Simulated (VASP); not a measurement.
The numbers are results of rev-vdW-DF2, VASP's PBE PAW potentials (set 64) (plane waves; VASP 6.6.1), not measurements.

VASP input:

File KPOINTS:
```
k-points along high-symmetry lines
10
Line-mode
Reciprocal
  0.000000   0.000000   0.000000 ! GAMMA
 -0.000000   0.500000   0.000000 ! M

 -0.000000   0.500000   0.000000 ! M
 -0.333333   0.666667   0.000000 ! K

 -0.333333   0.666667   0.000000 ! K
  0.000000   0.000000   0.000000 ! GAMMA

  0.000000   0.000000   0.000000 ! GAMMA
  0.000000   0.000000   0.500000 ! A

  0.000000   0.000000   0.500000 ! A
 -0.000000   0.500000   0.500000 ! L

 -0.000000   0.500000   0.500000 ! L
 -0.333333   0.666667   0.500000 ! H

 -0.333333   0.666667   0.500000 ! H
  0.000000   0.000000   0.500000 ! A

 -0.000000   0.500000   0.500000 ! L
 -0.000000   0.500000   0.000000 ! M

 -0.333333   0.666667   0.500000 ! H
 -0.333333   0.666667   0.000000 ! K
```

### INCAR
```
SYSTEM = Tl
LCHARG = F
LMAXMIX = 4   ! l cut-off of mixed one-centre charges
PARAM2 = 0.7114
NELM = 100
EDIFF = 1E-7
PARAM1 = 0.1234568
SIGMA = 0.05
LWAVE = F
ZAB_VDW = -1.8867
GGA = MK
LASPH = T   ! aspherical one-centre terms
ISMEAR = 0   ! Gaussian
AGGAC = 0.0
ENCUT = 520   ! plane-wave cut-off (eV)
ALGO = Normal   ! blocked Davidson
LREAL = F   ! projection in real space or not
LORBIT = 11   ! lm-projected
ICHARG = 11
LUSE_VDW = T
PREC = Accurate
```

**POSCAR**
```
Tl
1
    1.7640370932    -3.0554019808     0.0000000000
    1.7640370932     3.0554019808     0.0000000000
    0.0000000000     0.0000000000     5.5684106430
Tl
2
Direct
  0.3333330000   0.6666670000   0.2500000000
  0.6666670000   0.3333330000   0.7500000000
```

POTCAR, in this order: Tl_d (PBE.64 set). Program: vasp_std. Read from the step before: CHGCAR.

Output

OSZICAR:
```
       N       E                     dE             d eps       ncg     rms          rms(c)
DAV:   1     0.132950352269E+03    0.13295E+03   -0.14530E+04  3068   0.144E+03
DAV:   2     0.244931790347E+01   -0.13050E+03   -0.12885E+03  3246   0.295E+02
DAV:   3     0.334698558764E+00   -0.21146E+01   -0.20868E+01  3707   0.332E+01
DAV:   4     0.322087086479E+00   -0.12611E-01   -0.12611E-01  3424   0.255E+00
DAV:   5     0.321923364865E+00   -0.16372E-03   -0.16372E-03  3617   0.296E-01
DAV:   6     0.321920342554E+00   -0.30223E-05   -0.30219E-05  3525   0.368E-02
DAV:   7     0.321920272960E+00   -0.69595E-07   -0.69699E-07  3551   0.552E-03
   1 F= 0.32192027E+00 E0= 0.32240452E+00  d E =-.968488E-03
```

File OUTCAR:
```
 val. band max:        5.4218245033   @ k =  -0.3333   0.6667   0.3333

 cond. band min:       5.4843690467   @ k =   0.0000   0.5000   0.2222



 k-point     1 :       0.0000    0.0000    0.0000
  band No.  band energies     occupation
      1      -5.7333      2.00000
      2      -5.5336      2.00000
      3      -5.5279      2.00000
      4      -5.5279      2.00000
      5      -5.4793      2.00000
      6      -5.4793      2.00000
      7      -5.4399      2.00000
      8      -5.4399      2.00000
      9      -5.1232      2.00000
     10      -5.1232      2.00000
     11      -3.7991      2.00000
     12       0.8723      2.00000
     13       3.3685      2.00000
     14      13.3838      0.00000
     15      13.3838      0.00000
     16      15.3946      0.00000
     17      15.3948      0.00000

 k-point     2 :       0.0000    0.0556    0.0000
  band No.  band energies     occupation
      1      -5.7243      2.00000
      2      -5.5560      2.00000
      3      -5.5164      2.00000
      4      -5.5032      2.00000
      5      -5.4796      2.00000
      6      -5.4686      2.00000
      7      -5.4462      2.00000
      8      -5.4454      2.00000
      9      -5.1341      2.00000
     10      -5.1208      2.00000
     11      -3.7440      2.00000
     12       0.9071      2.00000
     13       3.4394      2.00000
     14      12.6842      0.00000
     15      13.1098      0.00000
     16      14.8388      0.00000
     17      15.5605      0.00000

 k-point     3 :       0.0000    0.1111    0.0000
  band No.  band energies     occupation
      1      -5.7047      2.00000
      2      -5.5766      2.00000
      3      -5.4853      2.00000
      4      -5.4830      2.00000
      5      -5.4660      2.00000
      6      -5.4651      2.00000
      7      -5.4606      2.00000
      8      -5.4373      2.00000
      9      -5.1642      2.00000
     10      -5.1143      2.00000
     11      -3.5774      2.00000
     12       1.0119      2.00000
...
```

The density is held fixed in this step, so its total energy and stress have no physical meaning. Unless said otherwise, spin-orbit coupling is left out, though it shifts the bands of the heavy elements here.

The crystal is Tl in the hcp structure, a metal. It was relaxed first. The "val. band max" and "cond. band min" are only the highest filled and lowest empty levels among the sampled k-points, so the space between them is no band gap.
